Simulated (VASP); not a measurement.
# RuPtN2 with PBE + TS: from relaxation to properties, part 2 of 5

Aim: relax RuPtN2, then compute properties on the relaxed cell. The cell is invented: it takes the structure of a Materials Project entry for RuN (space group 216 there), with some of its atoms replaced by other elements, volume scaled by an estimate. It may not be a known or stable phase.

VASP 6.6.1, plane waves and PAW; the level of theory is named at each step.

Still holding for the runs below: This run has no spin polarisation, although Ru can carry a moment. The k-mesh is coarse for a metal.

So far. Step 2 (Rough relaxation of the start cell): It ends with a largest force of 0.032 eV/Å and a pressure of -0.09 GPa. The relaxed cell has a = 3.250, c = 4.705 Å (conventional setting).

## 3. Full relaxation (PBE + TS)

Level of this step: PBE with TS, no spin polarisation; plane waves and PAW (Pt, Ru_pv, N); invented cell (VASP).

Properties are meant for the cell that this level of theory prefers, so cell and atoms are relaxed first (ISIF = 3) until forces and stress are small; EDIFFG sets the threshold.

INCAR

```
SYSTEM = RuPtN2
PREC = Accurate
ENCUT = 520
EDIFF = 1E-06
NELM = 100
ISMEAR = -1
SIGMA = 0.05
LREAL = .FALSE.
ALGO = Normal
GGA = PE
IVDW = 20
NBANDS = 23
LORBIT = 11
LWAVE = .FALSE.
LCHARG = .FALSE.
KPAR = 2
IBRION = 2
NSW = 60
ISIF = 3
EDIFFG = -0.01
```

POSCAR

```
RuPtN2
1.0
    3.2503548469      0.0000000000      0.0000000000
    0.0000000000      3.2503548469      0.0000000000
    0.0000000000      0.0000000000      4.7050880246
Pt Ru N
1 1 2
Direct
    0.0000000000      0.0000000000      0.0000000000
    0.5000000000      0.5000000000      0.5000000000
    0.0000000000      0.5000000000      0.7260144936
    0.5000000000      0.0000000000      0.2739855064
```

KPOINTS

```
Automatic mesh
0
Gamma
6 6 4
0 0 0
```

Potentials, in the order of the species: Pt, Ru_pv and N (PBE family, release 64).

Command:

```bash
> mpirun -np 2 vasp_std
```

Numbers of over 12 decimals in the logs are rounded to 6 here.

Output:

```text
[... set-up lines as in an earlier step ...]
 entering main loop
       N       E                     dE             d eps       ncg     rms          rms(c)
DAV:   1     0.280141146104E+03    0.28014E+03   -0.19395E+04  1404   0.147E+03
DAV:   2    -0.211787717200E+02   -0.30132E+03   -0.28874E+03  1618   0.392E+02
DAV:   3    -0.339121385430E+02   -0.12733E+02   -0.12567E+02  1590   0.843E+01
DAV:   4    -0.340553174233E+02   -0.14318E+00   -0.14294E+00  1576   0.933E+00
DAV:   5    -0.340580060223E+02   -0.26886E-02   -0.26885E-02  1618   0.118E+00    0.350E+01
DAV:   6    -0.307655945940E+02    0.32924E+01   -0.27390E+01  1613   0.440E+01    0.159E+01
DAV:   7    -0.296994481607E+02    0.10661E+01   -0.54087E+00  1523   0.235E+01    0.132E+01
DAV:   8    -0.300916523340E+02   -0.39220E+00   -0.27967E+00  1577   0.161E+01    0.767E+00
DAV:   9    -0.295665401959E+02    0.52511E+00   -0.19454E+00  1534   0.114E+01    0.109E+00
DAV:  10    -0.295610210832E+02    0.55191E-02   -0.42099E-02  1541   0.153E+00    0.326E-01
DAV:  11    -0.295610335013E+02   -0.12418E-04   -0.22950E-03  1678   0.338E-01    0.138E-01
DAV:  12    -0.295610799189E+02   -0.46418E-04   -0.14062E-04  1643   0.983E-02    0.386E-02
DAV:  13    -0.295610860646E+02   -0.61457E-05   -0.16411E-05  1634   0.367E-02    0.106E-02
DAV:  14    -0.295610867565E+02   -0.69191E-06   -0.15990E-06  1314   0.981E-03
 augmentation electrons   34.191502
 total        electrons   34.191502
 augmentation electrons   4139.10654948353
 total        electrons   4139.10654948353
 augmentation electrons   8.845463
 soft         electrons   25.346039
 total        electrons   34.191502
 translations:           2           2           1
   1 F= -.30798349E+02 E0= -.30786591E+02  d E =-.307983E+02
 curvature:   0.00 expect dE= 0.000E+00 dE for cont linesearch  0.000E+00
 trial: gam= 0.00000 g(F)=  0.388E-03 g(S)=  0.198E-02 ort = 0.000E+00 (trialstep = 0.100E+01)
 search vector abs. value=  0.237E-02
 bond charge predicted
       N       E                     dE             d eps       ncg     rms          rms(c)
DAV:   1    -0.295712037910E+02   -0.10118E-01   -0.48445E-01  1380   0.627E+00    0.112E+00
DAV:   2    -0.295602478825E+02    0.10956E-01   -0.77756E-02  1443   0.285E+00    0.608E-01
DAV:   3    -0.295558553377E+02    0.43925E-02   -0.29935E-02  1471   0.175E+00    0.608E-01
DAV:   4    -0.295539482037E+02    0.19071E-02   -0.63835E-03  1474   0.799E-01    0.187E-01
DAV:   5    -0.295538558320E+02    0.92372E-04   -0.72870E-04  1625   0.244E-01    0.135E-01
DAV:   6    -0.295538715238E+02   -0.15692E-04   -0.12863E-04  1665   0.864E-02    0.205E-02
DAV:   7    -0.295538713914E+02    0.13236E-06   -0.17821E-05  1657   0.281E-02    0.756E-03
DAV:   8    -0.295538714519E+02   -0.60497E-07   -0.10972E-06   901   0.944E-03
 augmentation electrons   34.190837
 total        electrons   34.190837
 augmentation electrons   4112.68766199912
 total        electrons   4112.68766199912
 augmentation electrons   8.844165
 soft         electrons   25.346672
 total        electrons   34.190837
 translations:           2           2           1
   2 F= -.30798849E+02 E0= -.30787160E+02  d E =-.499418E-03
[...]
3 F= -.30799094E+02 E0= -.30787379E+02  d E =-.745137E-03
[...]
4 F= -.30799721E+02 E0= -.30788063E+02  d E =-.626728E-03
[...]
5 F= -.30799769E+02 E0= -.30788126E+02  d E =-.674853E-03
[...]
6 F= -.30799943E+02 E0= -.30788260E+02  d E =-.173752E-03
[...]
7 F= -.30799964E+02 E0= -.30788234E+02  d E =-.195273E-03
[...]
8 F= -.30799917E+02 E0= -.30788146E+02  d E =0.477072E-04
 trial-energy change:    0.000048  1 .order    0.000044   -0.000133    0.000220
 step:   0.4171(harm=  0.4356)  dis= 0.00036  next Energy=   -30.799988 (dE=-0.237E-04)
 bond charge predicted
       N       E                     dE             d eps       ncg     rms          rms(c)
DAV:   1    -0.295609183142E+02    0.81855E-03   -0.23569E-02  1380   0.135E+00    0.245E-01
DAV:   2    -0.295605796946E+02    0.33862E-03   -0.45500E-03  1527   0.704E-01    0.173E-01
DAV:   3    -0.295601923718E+02    0.38732E-03   -0.18981E-03  1527   0.442E-01    0.127E-01
DAV:   4    -0.295601153386E+02    0.77033E-04   -0.26309E-04  1501   0.156E-01    0.446E-02
DAV:   5    -0.295601110940E+02    0.42447E-05   -0.36738E-05  1665   0.539E-02    0.295E-02
DAV:   6    -0.295601129815E+02   -0.18876E-05   -0.65739E-06  1559   0.194E-02    0.520E-03
DAV:   7    -0.295601132573E+02   -0.27574E-06   -0.89440E-07   706   0.663E-03
 augmentation electrons   34.190655
 total        electrons   34.190655
 augmentation electrons   4128.05943849795
 total        electrons   4128.05943849795
 augmentation electrons   8.844374
 soft         electrons   25.346281
 total        electrons   34.190655
 translations:           2           2           1
   9 F= -.30799984E+02 E0= -.30788239E+02  d E =-.196941E-04
 curvature:  -0.41 expect dE=-0.115E-05 dE for cont linesearch -0.403E-07
 trial: gam=-0.08699 g(F)=  0.444E-06 g(S)=  0.237E-05 ort = 0.461E-05 (trialstep = 0.101E+01)
 search vector abs. value=  0.364E-05
 reached required accuracy - stopping structural energy minimisation
```

Wall time 59 s (2 MPI ranks of AMD EPYC 9R14 (Zen 4), shared host); peak memory 0.33 GiB; 1.9 min of CPU time.

From OUTCAR (step 3):

```text
  LATTYP: Found a simple tetragonal cell.
 ALAT       =     3.2503548469
 C/A-ratio  =     1.4475613421

The static configuration has the point symmetry D_2d.

 Found     30 irreducible k-points:

   k-points           NKPTS =     30   k-points in BZ     NKDIM =     30   number of bands    NBANDS=     23

   dimension x,y,z NGX =    24 NGY =   24 NGZ =   36
   dimension x,y,z NGXF=    48 NGYF=   48 NGZF=   72

   ENCUT  =  520.0 eV  38.22 Ry    6.18 a.u.   6.04  6.04  8.75*2*pi/ulx,y,z

   NELECT =      34.0000    total number of electrons

 E-fermi :   9.0088

 k-point     1 :       0.0000    0.0000    0.0000
  band No.  band energies     occupation
    ...
     14       6.1679      2.00000
     15       7.3869      2.00000
     16       8.1428      2.00000
     17       8.3805      1.99999
     18       8.3805      1.99999
     19       9.3399      0.00266
     20      12.4528      0.00000
     21      12.6904      0.00000
     22      12.6904      0.00000
     23      16.8350      0.00000

 k-point     2 :       0.1667    0.0000    0.0000
  band No.  band energies     occupation
    ...
     12       4.9891      2.00000
     13       5.8166      2.00000
     14       6.0086      2.00000
     15       6.9227      2.00000
     16       7.4511      2.00000
     17       9.0906      0.32621
     18       9.1524      0.10711
     19       9.9738      0.00000
     20      12.1382      0.00000
     21      12.2289      0.00000
    ...

  Hirshfeld charges:
            ion         q(e)
   ------------------------------
      1     Pt       0.26680503
      2     Ru       0.27838490
      3     N       -0.27259497
      4     N       -0.27259497

  Number of pair interactions contributing to vdW energy:  105568

  Edisp (eV):   -1.23987

  Total       0.00983     0.00983    -0.00168     0.00000     0.00000     0.00000
  in kB       0.31785     0.31785    -0.05416     0.00000     0.00000     0.00000
  external pressure =        0.19 kB  Pullay stress =        0.00 kB

  energy-cutoff  :      520.00
  volume of cell :       49.57
      direct lattice vectors                 reciprocal lattice vectors
     3.232976983  0.000000000 -0.000000000     0.309312440  0.000000000  0.000000000
     0.000000000  3.232976983  0.000000000     0.000000000  0.309312440  0.000000000
    -0.000000000  0.000000000  4.742848949     0.000000000  0.000000000  0.210843738

 POSITION                                       TOTAL-FORCE (eV/Angst)
 -----------------------------------------------------------------------------------
      0.00000      0.00000     -0.00000         0.000000     -0.000000      0.000000
      1.61649      1.61649      2.37142         0.000000      0.000000      0.000000
     -0.00000      1.61649      3.44569         0.000000     -0.000000     -0.002144
      1.61649      0.00000      1.29716        -0.000000     -0.000000      0.002144
 -----------------------------------------------------------------------------------
    total drift:                                0.000000      0.000000     -0.000000

  FREE ENERGIE OF THE ION-ELECTRON SYSTEM (eV)
  ---------------------------------------------------
  free  energy   TOTEN  =       -30.7999841073 eV

  energy  without entropy=      -30.7764948689  energy(sigma->0) =      -30.78823949

 total charge
# of ion       s       p       d       tot
------------------------------------------
    1        0.612   0.648   8.089   9.349
    2        0.379   6.306   6.073  12.759
    3        1.263   2.379   0.000   3.642
    4        1.263   2.379   0.000   3.642
--------------------------------------------------
tot          3.517  11.713  14.162  29.392

[... 2 parts as in an earlier step ...]

[... 7 further parts left out ...]
```

CONTCAR:

```
RuPtN2
   1.00000000000000
     3.2329769831412283    0.0000000000000000   -0.0000000000000000
     0.0000000000000000    3.2329769831412283    0.0000000000000000
    -0.0000000000000000    0.0000000000000000    4.7428489492657846
  Pt              Ru              N
     1     1     2
Direct
     0.0000000000000000    0.0000000000000000    0.0000000000000000
     0.5000000000000000    0.5000000000000000    0.5000000000000000
     0.0000000000000000    0.5000000000000000    0.7265014170598549
     0.5000000000000000    0.0000000000000000    0.2734985829401451
```

Step by step:

| step | energy less that of the first step (eV) | largest force (eV/Å) | pressure (GPa) | volume (Å³) |
| --- | --- | --- | --- | --- |
| 1 | 0.0000 | 0.0634 | -0.58 | 49.71 |
| 2 | -0.0005 | 0.0136 | 0.94 | 49.38 |
| 3 | -0.0007 | 0.0319 | 0.38 | 49.50 |
| 4 | -0.0014 | 0.0324 | 0.03 | 49.57 |
| 5 | -0.0014 | 0.0448 | -0.08 | 49.58 |
| 6 | -0.0016 | 0.0252 | 0.05 | 49.56 |
| 7 | -0.0016 | 0.0054 | 0.18 | 49.54 |
| 8 | -0.0016 | 0.0041 | -0.27 | 49.64 |
| 9 | -0.0016 | 0.0021 | 0.02 | 49.57 |

| conventional cell, symmetrised | before | after | change |
| --- | --- | --- | --- |
| a (Å) | 3.250 | 3.233 | -0.5 % |
| b (Å) | 3.250 | 3.233 | -0.5 % |
| c (Å) | 4.705 | 4.743 | +0.8 % |
| volume (Å³/atom) | 12.43 | 12.39 | -0.3 % |

The relaxed structure:

```xyz
4
Lattice="3.2330 0.0000 0.0000 0.0000 3.2330 0.0000 0.0000 0.0000 4.7428" Properties=species:S:1:pos:R:3 pbc="T T T"
Pt    0.0000    0.0000    0.0000
Ru    1.6165    1.6165    2.3714
N     0.0000    1.6165    3.4457
N     1.6165    0.0000    1.2972
```

Numbers from this step:

```
irreducible k-points            : 30
Fermi energy                    : 9.009 eV
pressure                        : 0.01938 GPa
SCF cycles over all ionic steps : 67
```

It ends with a largest force of 0.002 eV/Å and a pressure of 0.02 GPa.

[end of part 2 of 5]

[Lines on the potential files, build, host, timing and source positions are cut from VASP's logs without a mark.]

[Logs are printed without paths, hosts, clocks, repeated set-up lines and the standing remarks that a program may print on its own settings, such as how far it seeks lower states.]

[Hosts, paths, dates, database ids (printed as entryN), source tags and the programs' standing remarks are cut or masked in the printed files.]

[A measured line is paired with the nearest computed mode of its activity, which favours agreement.]

[In band tables of VASP the shares of atoms and orbitals are scaled to a sum of 1 inside the atoms' spheres.]
